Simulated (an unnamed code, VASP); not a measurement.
**WSe2 (armchair WSe2 ribbon N=5 bare edges) in two plane-wave programs**

One calculation is typed for both programs; each brings its own data sets. How far apart do they land? Of the first pair: The structure shown is the start of the unnamed-code relaxation below; VASP solves that cell, so the two are compared at the walk's first step.

Calculated with the unnamed code; plane waves, with VASP 6.6.1 beside it; PBE.

**1. The starting structure**

The cell holds 15 atoms: 5 W and 10 Se. Its edges and angles: a = 13.640 Å, b = 10.360 Å, c = 5.750 Å, α = 90.0°, β = 90.0°, γ = 90.0°. Vacuum lies along a and b. The structure's axis is c.

**2. The unnamed code: relaxation, PBE**

The unnamed code runs on its default PAW (the set named soft_2) files.

The two programs are compared at the cell with which this relaxation starts, whose forces are those of its first step.

Input file input.yaml:

```yaml
crystal:
  lattice:
    - [13.64, 0.0, 0.0]
    - [0.0, 10.36, 0.0]
    - [0.0, 0.0, 5.7504086811]
  atoms:
    - { symbol: W, position: [0.25659824, 0.5, 0.0], spin: 0.3 }
    - { symbol: W, position: [0.5, 0.5, 0.0] }
    - { symbol: W, position: [0.74340176, 0.5, 0.0], spin: 0.3 }
    - { symbol: Se, position: [0.25659824, 0.662162162, 0.333333333] }
    - { symbol: Se, position: [0.25659824, 0.337837838, 0.333333333] }
    - { symbol: Se, position: [0.5, 0.662162162, 0.333333333] }
    - { symbol: Se, position: [0.5, 0.337837838, 0.333333333] }
    - { symbol: Se, position: [0.74340176, 0.662162162, 0.333333333] }
    - { symbol: Se, position: [0.74340176, 0.337837838, 0.333333333] }
    - { symbol: W, position: [0.37829912, 0.5, 0.5] }
    - { symbol: W, position: [0.62170088, 0.5, 0.5] }
    - { symbol: Se, position: [0.37829912, 0.662162162, 0.833333333] }
    - { symbol: Se, position: [0.37829912, 0.337837838, 0.833333333] }
    - { symbol: Se, position: [0.62170088, 0.662162162, 0.833333333] }
    - { symbol: Se, position: [0.62170088, 0.337837838, 0.833333333] }
magnetization:
  spin_polarized: true
kpoints:
  mp_grid: { grid: [1, 1, 14] }
scf:
  occupations: { method: fermi_dirac, width: 0.05 }
hamiltonian:
  xc: pbe
relax:
  cell: { fix: [a, b, alpha, beta, gamma] }
  max_steps: 45
  f_tol: 0.03
```

Command:

```console
dft run input.yaml --threads 4 --pin off --max-ram 16384MiB --backend cpu --events-out ev --progress --plain --runs-dir out
```

Numbers of over 12 decimals in the logs are rounded to 6 here.

What it wrote:

```text
Engine: dft, aarch64-unknown-linux-gnu
Pseudopotentials: kind: paw
Pseudopotential: W, paw, valence charge 14, recommended cutoff 420 eV (normal), W.paw
Pseudopotential: Se, paw, valence charge 16, recommended cutoff 420 eV (normal), Se.paw
Functional definition: PBE
  parameter kappa = 0.804
  parameter beta = 0.066725
  exchange = pbe_x(kappa = kappa, mu = beta*pi^2/3)
  correlation = pbe_c(beta = beta)
Crystal: 15 atoms, lattice volume = 812.593 Å³
Basis set: ecut = 420 eV, 15925 PW (Γ), exchange–correlation on 192×144×80 points (8 copies of the dense FFT grid, shifted against one another)
Bands: 139, of which v1, the nominal top of the filled ones, is band 115 counted from 1 (114 counted from 0)
Symmetry: 4 space group operations
Space group: Pmm2 (ITA 25), of the structure as read, at distance tolerance 9.3e-5 Å
Magnetic group: BNS 25.57 (UNI 155), of the structure as read, at distance tolerance 9.3e-5 Å
k-points: 8 of 14 (time reversal used)
Non-local potential: W, projectors of the file, l = 0: 3, l = 1: 2, l = 2: 2, l = 3: 1
Non-local potential: Se, projectors of the file, l = 0: 2, l = 1: 2, l = 2: 3, l = 3: 1
PAW form: soft (Blöchl's): semilocal exchange-correlation on the pseudo side does not see the compensation charge
PAW one-centre angular grid: W, 590 points (default); XC on 64 Gauss nodes
PAW one-centre angular grid: Se, 590 points (default); XC on 64 Gauss nodes
Initial density: superposition of atomic densities (neutral atoms: chi_scale 0, normalization atom)
Starting moments: Σ|m| = 0.6 μB on 2 of 15 sites
Initial wavefunctions: pseudopotential atomic-orbital guess
Functional: x = pbe(κ = 0.804, μ = 0.219515), c = pbe(β = 0.066725)
SCF iter   1: F=—  HF=-106617.168629 eV  |F-HF|=—  |Δ(HF+E_count)|=         —  Δρ=1.38e-2 (↑1.38e-2 ↓1.31e-2)  dr2=1.43e1  dr2_m=9.14e-3  M=0.034 μB ∫|m|=0.593 μB  β_m=0.30  ethr=3.10e-3  ⟨swp⟩=6.6  Hψ=8111  notcnv=0  defer=22
Mixer restart at iter 1: flushing history
preconditioner: auto → Resta (q_TF=auto, 2.211 Å⁻¹)  ε∞=3.4  [insulator: Δε(μ)=0.268 eV  Ē_g=8.020 eV  σ=0.050 eV  W_gap=0.87  n_scr=142 (ndim 8)  ℏωp=12.4 eV  f_vac=0.543  D(μ)=0.77/eV (n_scr^D=0)  ε∞_Penn≈3.4  vacuum switching on, ρ_ref=4.7e-3 e/Å³]
spin=Collinear: Resta preconditioning applied to the charge; magnetization (m = ρ↑ − ρ↓) channel mixes plain (no charge-response kernel on spin).
SCF iter   2: F=—  HF=-106614.804359 eV  |F-HF|=—  |Δ(HF+E_count)|=    2.36e0  Δρ=8.68e-3 (↑8.68e-3 ↓8.68e-3)  dr2=3.82e0  dr2_m=3.35e-3  M=0.138 μB ∫|m|=0.567 μB  β_m=0.43  ethr=3.10e-3  ⟨swp⟩=2.9  Hψ=3041  notcnv=0  defer=182
preconditioner: auto → LDOS  [metal: Δε(μ)=0.054 eV  Ē_g=7.845 eV  σ=0.050 eV  W_gap=0.26  n_scr=142 (ndim 8)  ℏωp=12.4 eV  f_vac=0.544  D(μ)=3.04/eV (n_scr^D=8)]
spin=Collinear: LDOS preconditioning applied to the charge; magnetization (m = ρ↑ − ρ↓) channel mixes plain (no charge-response kernel on spin).
SCF iter   3: F=—  HF=-106613.917810 eV  |F-HF|=—  |Δ(HF+E_count)|=   8.87e-1  Δρ=3.34e-3 (↑3.28e-3 ↓3.34e-3)  dr2=2.63e-1  dr2_m=1.13e-3  M=0.204 μB ∫|m|=0.566 μB  β_m=0.48  ethr=1.66e-3  ⟨swp⟩=2.9  Hψ=3041  notcnv=0  defer=182
SCF iter   4: F=—  HF=-106614.024193 eV  |F-HF|=—  |Δ(HF+E_count)|=         —  Δρ=1.47e-3 (↑1.44e-3 ↓1.47e-3)  dr2=4.91e-2  dr2_m=1.83e-3  M=0.156 μB ∫|m|=0.435 μB  β_m=0.48  ethr=1.14e-4  ⟨swp⟩=2.0  Hψ=3580  notcnv=0  defer=188
SCF iter   5: F=—  HF=-106614.054025 eV  |F-HF|=—  |Δ(HF+E_count)|=   2.98e-2  Δρ=6.49e-4 (↑6.42e-4 ↓6.49e-4)  dr2=8.33e-3  dr2_m=5.52e-4  M=0.157 μB ∫|m|=0.435 μB  β_m=0.64  ethr=2.14e-5  ⟨swp⟩=2.0  Hψ=2872  notcnv=0  defer=188
SCF iter   6: F=—  HF=-106614.066076 eV  |F-HF|=—  |Δ(HF+E_count)|=   1.21e-2  Δρ=2.79e-4 (↑2.79e-4 ↓2.54e-4)  dr2=5.82e-3  dr2_m=7.02e-5  M=0.161 μB ∫|m|=0.432 μB  β_m=0.57  ethr=3.62e-6  ⟨swp⟩=2.1  Hψ=3048  notcnv=0  defer=188
SCF iter   7: F=—  HF=-106614.066154 eV  |F-HF|=—  |Δ(HF+E_count)|=   7.83e-5  Δρ=1.07e-4 (↑1.02e-4 ↓1.07e-4)  dr2=2.38e-4  dr2_m=2.95e-5  M=0.161 μB ∫|m|=0.433 μB  β_m=0.72  ethr=2.53e-6  ⟨swp⟩=2.0  Hψ=2762  notcnv=0  defer=188
SCF iter   8: F=—  HF=-106614.066448 eV  |F-HF|=—  |Δ(HF+E_count)|=   2.94e-4  Δρ=6.03e-5 (↑6.03e-5 ↓5.83e-5)  dr2=1.42e-4  dr2_m=1.45e-5  M=0.165 μB ∫|m|=0.442 μB  β_m=0.65  ethr=1.04e-7  ⟨swp⟩=2.1  Hψ=3249  notcnv=0  defer=188
SCF iter   9: F=—  HF=-106614.066480 eV  |F-HF|=—  |Δ(HF+E_count)|=   3.19e-5  Δρ=4.66e-5 (↑4.66e-5 ↓4.59e-5)  dr2=8.51e-6  dr2_m=1.49e-5  M=0.169 μB ∫|m|=0.451 μB  β_m=0.83  ethr=6.19e-8  ⟨swp⟩=2.0  Hψ=2813  notcnv=0  defer=188
[...]
SCF iter   7: F=-106615.888634 eV  HF=-106615.888634 eV  |F-HF|=4.25e-8  |Δ(HF+E_count)|=   4.91e-7  Δρ=1.42e-6 (↑1.42e-6 ↓1.35e-6)  dr2=6.35e-8  dr2_m=5.24e-10  M=0.000 μB ∫|m|=0.000 μB  β_m=0.59  ethr=6.01e-11  ⟨swp⟩=3.0  Hψ=7676  notcnv=0
SCF iter   8: F=-106615.888634 eV  HF=-106615.888634 eV  |F-HF|=2.21e-9  |Δ(HF+E_count)|=   6.24e-8  Δρ=5.00e-7 (↑5.00e-7 ↓4.11e-7)  dr2=8.48e-9  dr2_m=1.59e-10  M=0.000 μB ∫|m|=0.000 μB  ethr=2.76e-11  ⟨swp⟩=2.0  Hψ=6002  notcnv=0
[...]
SCF iter   4: F=—  HF=-106615.888143 eV  |F-HF|=—  |Δ(HF+E_count)|=   1.66e-9  Δρ=4.13e-7 (↑4.13e-7 ↓3.85e-7)  dr2=4.67e-9  dr2_m=1.06e-10  M=0.000 μB ∫|m|=0.000 μB  β_m=0.48  ethr=1.34e-11  ⟨swp⟩=2.0  Hψ=2774  notcnv=0
SCF iter   5: F=—  HF=-106615.888143 eV  |F-HF|=—  |Δ(HF+E_count)|=   1.02e-9  Δρ=1.70e-7 (↑1.70e-7 ↓1.60e-7)  dr2=5.88e-10  dr2_m=8.00e-11  M=0.000 μB ∫|m|=0.000 μB  β_m=0.53  ethr=2.03e-12  ⟨swp⟩=2.0  Hψ=2858  notcnv=0
SCF iter   6: F=—  HF=-106615.888143 eV  |F-HF|=—  |Δ(HF+E_count)|=  2.04e-10  Δρ=1.02e-7 (↑8.92e-8 ↓1.02e-7)  dr2=3.39e-10  dr2_m=3.42e-11  M=0.000 μB ∫|m|=0.000 μB  β_m=0.54  ethr=1.00e-12  ⟨swp⟩=2.0  Hψ=2374  notcnv=0
SCF iter   7: F=-106615.888143 eV  HF=-106615.888143 eV  |F-HF|=1.46e-11  |Δ(HF+E_count)|=  7.28e-11  Δρ=7.57e-8 (↑7.57e-8 ↓5.76e-8)  dr2=9.04e-11  dr2_m=2.40e-11  M=0.000 μB ∫|m|=0.000 μB  ethr=1.00e-12  ⟨swp⟩=3.1  Hψ=6808  notcnv=0
the starting moments were not kept: the SCF closed with an absolute magnetisation of 9.8e-5 μB, where they sum to 0.6 μB in size (2 sites). That is at most 0.1 of that sum.
SCF 15 converged in 7 iterations: F = -106615.888143 eV  dr2 = 9.04e-11
  greatest PAW one-centre occupation: 1.000 electrons in one spin orbital (limit 2), on the Se atom at site 11 (counted from 0), in its partial waves of l = 2
relax step  15: F+E_penalty+E_count = -106615.88814325 eV  Δ(F+E_penalty+E_count) = +4.910e-4 eV  max|allowed force component| = 2.985e-2 eV/Å  Δτ_max = 0.0000 Å  P = +0.029 GPa  Ω = 805.153 Å³  fix = [a, b, alpha, beta, gamma]  reactions: a +0.032, b +0.026 GPa  stress off target by 3.04e-2 GPa on what of the cell is left free  SCF on the basis re-selected at this cell (its energy is not comparable with the rows above)  (7 SCF iters)
basis re-selected at this cell: Δ(F+E_penalty+E_count) = +4.910e-4 eV, ΔP = +0.000 GPa vs the last step (what re-selecting the basis moved, of the pressure what is left beyond the Pulay correction that the steps carried, after the strain that the cell walked since its last selection, with what the two solves' SCF thresholds leave and, on support functions, any second-order correction that the steps lacked; it is no m [...]
SCF converged after 7 iterations
Magnetization: 0.0000 μB (115.0000 up, 115.0000 down)
Absolute magnetization: 0.0001 μB (∫|ρ↑−ρ↓|, with the PAW one-centre terms)
Spin contamination: 0.0000 ħ² per cell (⟨S²⟩ above its minimum at these occupations)
Per-site moments (μB) at R_I (Å): [(1.6999978008081402e-5, 1.014026), (-5.762918063470336e-6, 1.067674), (1.699997800804505e-5, 1.014026), (-1.6424230391607075e-6, 1.014026), (-1.6424230390197399e-6, 1.014026), (5.648267499647118e-7, 1.067674), (5.648267502040837e-7, 1.067674), (-1.6424230392533797e-6, 1.014026), (-1.642423039124566e-6, 1.014026), (-3.357904810851998e-6, 1.038404), (-3.3579048108487198e-6, 1.038404), (-3.7870505640498873e-7, 1.031114), (-3.7870505607559e-7, 1.031114), (-3.787050563207537e-7, 1.031114), (-3.7870505616626907e-7, 1.031114)]
Free energy (F): -106615.888143 eV
Harris-Foulkes:  -106615.888143 eV  (|F-HF|=1.46e-11)
Internal energy: -106615.846075 eV  (E = F + TS)
E sigma→0 (E₀):  -106615.867109 eV
Entropy (-TS):   -0.042068 eV (-2.805 meV/atom)
Fermi energy:    1.593467 eV
--- Per-component energies (eV) ---
  E_band       = -6724.553498
  E_kinetic    = 3428.054762
  E_local      = -91830.085739  (includes V_loc(G=0)·N_el)
  E_nonlocal   = -5947.019690
  E_hartree    = 44115.602655
  E_xc         = -2369.528150
  E_vxc        = -2165.678663  (∫ρ·V_xc dr)
  E_paw        = -61928.435437  (= ΣΔE_a)
  E_vpaw       = 1558.976306  (= ΣTr[D̂ρ^β])
  E_aug_tail   = -0.006215  (compensation charges beyond the density's cutoff)
  E_ewald      = 7915.571739
  E_smearing   = -0.042068  (= −TS)
  E_closure    = -0.000000  (closes the sum)
  Σ components = -106615.888143   (vs F -106615.888143, Δ=0.00e0)
--- Forces (eV/Å), atoms counted from 1 ---
  atom   1  W      0.01063135    -0.00000000     0.00426157
  atom   2  W      0.00000000    -0.00000000     0.02815649
  atom   3  W     -0.01063135     0.00000000     0.00426157
  atom   4  Se    -0.02330083     0.00326508    -0.00869339
  atom   5  Se    -0.02330083    -0.00326508    -0.00869339
  atom   6  Se     0.00000000    -0.01952552    -0.02004253
  atom   7  Se    -0.00000000     0.01952552    -0.02004253
  atom   8  Se     0.02330083     0.00326508    -0.00869339
  atom   9  Se     0.02330083    -0.00326508    -0.00869339
  atom  10  W      0.02985175    -0.00000000     0.00531776
  atom  11  W     -0.02985175     0.00000000     0.00531776
  atom  12  Se    -0.00340021    -0.01354239     0.00688692
  atom  13  Se    -0.00340021     0.01354239     0.00688692
  atom  14  Se     0.00340021    -0.01354239     0.00688692
  atom  15  Se     0.00340021     0.01354239     0.00688692
  max |Σ_I F_I| component: 4.24e-6 eV/Å
--- Stress (GPa, compression-positive) ---
        0.032339      -0.000000      -0.000000
       -0.000000       0.025723      -0.000000
       -0.000000      -0.000000       0.030434
  P = ⅓ Tr σ = 0.0295 GPa (0.295 kbar)
--- Relaxed structure (14 steps of the walk, 12 accepted, 1 SCFs on fresh bases) ---
  F+E_penalty+E_count = -106615.88814325 eV   max|allowed force component| = 2.985e-2 eV/Å   (the final SCF, on the basis selected at the relaxed cell)
  cell:  # Å, volume = 805.1526 Å³
    - [13.64, 0.0, 0.0]
    - [0.0, 10.36, 0.0]
    - [0.0, 0.0, 5.697759]
  atoms:
    - { symbol: W, position: [0.299462, 0.5, 0.033103] }
    - { symbol: W, position: [0.500000, 0.5, -0.034230] }
    - { symbol: W, position: [0.700538, 0.5, 0.033103] }
    - { symbol: Se, position: [0.249361, 0.660983, 0.326492] }
    - { symbol: Se, position: [0.249361, 0.339017, 0.326492] }
    - { symbol: Se, position: [0.500000, 0.644641, 0.336164] }
    - { symbol: Se, position: [0.500000, 0.355359, 0.336164] }
    - { symbol: Se, position: [0.750639, 0.660983, 0.326492] }
    - { symbol: Se, position: [0.750639, 0.339017, 0.326492] }
    - { symbol: W, position: [0.366242, 0.5, 0.527563] }
    - { symbol: W, position: [0.633758, 0.5, 0.527563] }
    - { symbol: Se, position: [0.377697, 0.682972, 0.816983] }
    - { symbol: Se, position: [0.377697, 0.317028, 0.816983] }
    - { symbol: Se, position: [0.622303, 0.682972, 0.816983] }
    - { symbol: Se, position: [0.622303, 0.317028, 0.816983] }
```

Run time: 20 min. Hardware: 4 threads of Arm Neoverse V2, shared host; peak memory 2.9 GiB.

(Continued in part 2 of 3.)

[Lines on the potential files, build, host, timing and source positions are cut from VASP's logs without a mark.]

[Logs are printed without paths, hosts, clocks, repeated set-up lines and the standing remarks that a program may print on its own settings, such as how far it seeks lower states.]

[Hosts, paths, dates, database ids (printed as entryN), source tags and the programs' standing remarks are cut or masked in the printed files.]

[VASP runs that did not converge can be left out without a line of their own.]
